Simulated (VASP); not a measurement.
LiRu, 2 atoms in the cell. Symmetry: P4/mmm, No. 123, tetragonal system. The conventional cell has a = 2.490 Å, b = 2.490 Å, c = 4.398 Å, α = 90.00°, β = 90.00°, γ = 90.00°. Li (site symmetry 4/mmm) is surrounded by 4 Li at 2.49 Å and 8 Ru at 2.82 Å. Ru (site symmetry 4/mmm) has 4 Ru at 2.49 Å and 8 Li at 2.82 Å as nearest neighbours. The cell was built by a generator and needn't be a form met in nature.

| Quantity | Value |
| --- | --- |
| Program | VASP 6.6.1 |
| Task | single point |
| Functional | PBE |
| Potentials or basis | VASP PAW PBE potentials, release 64 (Li_sv, Ru_pv) |
| Cutoff | 520 eV |
| k mesh | 22 × 22 × 12 |
| Occupations | gaussian, width 0.1 eV |
| Spin | no spin polarisation |
| Dipole correction | no |
| Further INCAR settings | ALGO = Fast; EDIFF = 1e-06; NBANDS = 16 |

Potentials or basis: VASP PAW PBE potentials, release 64 (Li_sv, Ru_pv).

Command:

```sh
$ cat potpaw_PBE.64/Li_sv/POTCAR potpaw_PBE.64/Ru_pv/POTCAR > POTCAR
$ mpirun -np 1 vasp_std > vasp.out
```

Hardware: 1 thread of Intel Xeon 6975P-C, with other jobs on the host.

Task: Estimate the wall time of this run.

Result: Wall time 3.5 min on 1 thread of Intel Xeon 6975P-C, with other jobs on the host, peak memory 0.33 GiB. Counts: scf iterations 17, k points 546.
